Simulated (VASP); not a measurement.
Calculation: PBEsol GGA, VASP's PBE PAW potentials (set 64) (plane waves; VASP).

A VASP calculation is set up with these files.

INCAR:
```
SYSTEM = CsPbCl3
PREC = Accurate
ENCUT = 400
EDIFF = 1E-7
NELM = 100
ALGO = Normal
LREAL = .FALSE.
LASPH = .TRUE.
ISMEAR = -5
GGA = PS
LMAXMIX = 4
LWAVE = .FALSE.
LCHARG = .TRUE.
LORBIT = 11
NEDOS = 601
ISIF = 2
LEFG = .TRUE.
```

KPOINTS:
```
Automatic mesh
0
Gamma
5 5 5
0 0 0
```

File POSCAR:
```
CsPbCl3
1
    5.6204759821     0.0000000000     0.0000000000
   -0.0000000000     5.6204759821    -0.0000000000
    0.0000000000    -0.0000000000     5.6204759821
Cs Pb Cl
1 1 3
Direct
  0.0000000000   0.0000000000   0.0000000000
  0.5000000000   0.5000000000   0.5000000000
  0.5000000000   0.0000000000   0.5000000000
  0.0000000000   0.5000000000   0.5000000000
  0.5000000000   0.5000000000   0.0000000000
```

POTCAR, in this order: Cs_sv Pb_d Cl (PBE.64 set). Program: vasp_std.

Output

File OSZICAR:
```
       N       E                     dE             d eps       ncg     rms          rms(c)
DAV:   1     0.380247176912E+03    0.38025E+03   -0.17301E+04   528   0.127E+03
DAV:   2     0.255536300347E+02   -0.35469E+03   -0.34733E+03   672   0.320E+02
DAV:   3    -0.173646082840E+02   -0.42918E+02   -0.42705E+02   608   0.122E+02
DAV:   4    -0.190471753989E+02   -0.16826E+01   -0.16785E+01   720   0.319E+01
DAV:   5    -0.190985392741E+02   -0.51364E-01   -0.51342E-01   664   0.422E+00    0.532E+00
DAV:   6    -0.184177607916E+02    0.68078E+00   -0.14979E+00   696   0.145E+01    0.337E+00
DAV:   7    -0.183854100465E+02    0.32351E-01   -0.55181E-01   760   0.481E+00    0.158E+00
DAV:   8    -0.183936380302E+02   -0.82280E-02   -0.74016E-02   772   0.236E+00    0.284E-01
DAV:   9    -0.183929258816E+02    0.71215E-03   -0.18077E-02   756   0.112E+00    0.124E-01
DAV:  10    -0.183934206469E+02   -0.49477E-03   -0.19161E-03   712   0.328E-01    0.352E-02
DAV:  11    -0.183934801160E+02   -0.59469E-04   -0.19273E-04   688   0.980E-02    0.129E-02
DAV:  12    -0.183934847324E+02   -0.46164E-05   -0.34954E-05   640   0.769E-02    0.734E-03
DAV:  13    -0.183934845069E+02    0.22548E-06   -0.31527E-06   716   0.116E-02    0.360E-03
DAV:  14    -0.183934845078E+02   -0.90495E-09   -0.57946E-07   656   0.104E-02
   1 F= -.18393485E+02 E0= -.18393485E+02  d E =0.000000E+00
```

File OUTCAR:
```
------------------------ aborting loop because EDIFF is reached ----------------------------------------
  FORCE on cell =-STRESS in cart. coord.  units (eV):
  Direction    XX          YY          ZZ          XY          YZ          ZX
  --------------------------------------------------------------------------------------
  Total       -0.1084157     -0.1084157     -0.1084157      0.0000000      0.0000000     -0.0000000
  in kB       -0.9783254     -0.9783254     -0.9783254      0.0000000      0.0000000     -0.0000000
  external PRESSURE =      -0.9783254 kB  Pullay stress =       0.0000000 kB
  volume of cell :      177.55
      direct lattice vectors                 reciprocal lattice vectors
     5.620475982  0.000000000  0.000000000     0.177920874  0.000000000  0.000000000
     0.000000000  5.620475982  0.000000000     0.000000000  0.177920874  0.000000000
     0.000000000  0.000000000  5.620475982     0.000000000  0.000000000  0.177920874
 POSITION                                       TOTAL-FORCE (eV/Angst)
 -----------------------------------------------------------------------------------
      0.00000      0.00000      0.00000         0.000000      0.000000      0.000000
      2.81024      2.81024      2.81024         0.000000      0.000000      0.000000
      2.81024      0.00000      2.81024         0.000000      0.000000      0.000000
      0.00000      2.81024      2.81024         0.000000      0.000000      0.000000
      2.81024      2.81024      0.00000         0.000000      0.000000      0.000000
 -----------------------------------------------------------------------------------
    total drift:                                0.000000      0.000000     -0.000000
  FREE ENERGIE OF THE ION-ELECTRON SYSTEM (eV)
  ---------------------------------------------------
  free  energy   TOTEN  =       -18.3934845078 eV

  energy  without entropy=      -18.3934845078  energy(sigma->0) =      -18.39348451

 total charge

# of ion       s       p       d       tot
------------------------------------------
    1        1.848   4.701   0.011   6.560
    2        1.502   0.451   9.857  11.811
    3        1.591   3.494   0.000   5.085
    4        1.591   3.494   0.000   5.085
    5        1.591   3.494   0.000   5.085
--------------------------------------------------
tot          8.122  15.635   9.869  33.626
```
(Selected blocks of OUTCAR.)

File OUTCAR:
```
 val. band max:        0.9969638176   @ k =   0.4000   0.4000   0.4000

 cond. band min:       3.8759546956   @ k =   0.4000   0.4000   0.4000


 Fermi energy:         1.0070715520

 k-point     1 :       0.0000    0.0000    0.0000
  band No.  band energies     occupation
      1     -19.6949      2.00000
      2     -15.1190      2.00000
      3     -15.1190      2.00000
      4     -14.8751      2.00000
      5     -14.8751      2.00000
      6     -14.8751      2.00000
      7     -13.4694      2.00000
      8     -12.5949      2.00000
      9     -12.5949      2.00000
     10      -6.4790      2.00000
     11      -6.4790      2.00000
     12      -6.4790      2.00000
     13      -5.0617      2.00000
     14      -3.0309      2.00000
     15      -3.0309      2.00000
     16      -3.0309      2.00000
     17      -0.9700      2.00000
     18      -0.9700      2.00000
     19      -0.9700      2.00000
     20      -0.8652      2.00000
     21      -0.8652      2.00000
     22      -0.8652      2.00000
     23       4.8563      0.00000
     24       5.8695      0.00000
     25       5.8695      0.00000
     26       6.7669      0.00000

 k-point     2 :       0.2000    0.0000    0.0000
  band No.  band energies     occupation
      1     -19.6942      2.00000
      2     -15.1189      2.00000
      3     -15.0842      2.00000
      4     -14.8756      2.00000
      5     -14.8756      2.00000
      6     -14.8750      2.00000
      7     -13.4206      2.00000
      8     -12.7050      2.00000
      9     -12.5942      2.00000
     10      -6.4739      2.00000
     11      -6.4715      2.00000
     12      -6.4715      2.00000
     13      -5.5029      2.00000
     14      -3.0059      2.00000
     15      -3.0059      2.00000
     16      -2.2698      2.00000
     17      -1.0118      2.00000
     18      -1.0053      2.00000
     19      -1.0053      2.00000
     20      -0.9032      2.00000
     21      -0.9032      2.00000
     22      -0.8405      2.00000
...
```

Unless said otherwise, spin-orbit coupling is left out, though it shifts the bands of the heavy elements here.

The compound is CsPbCl3 in the cubic perovskite structure, the ideal cubic form; the compound distorts at low or room temperature. It was relaxed first. Its band edges lie at R (0.5, 0.5, 0.5), which the Γ-centred 5 5 5 mesh misses, so the band edges printed at (0.4, 0.4, 0.4) give too wide a gap.
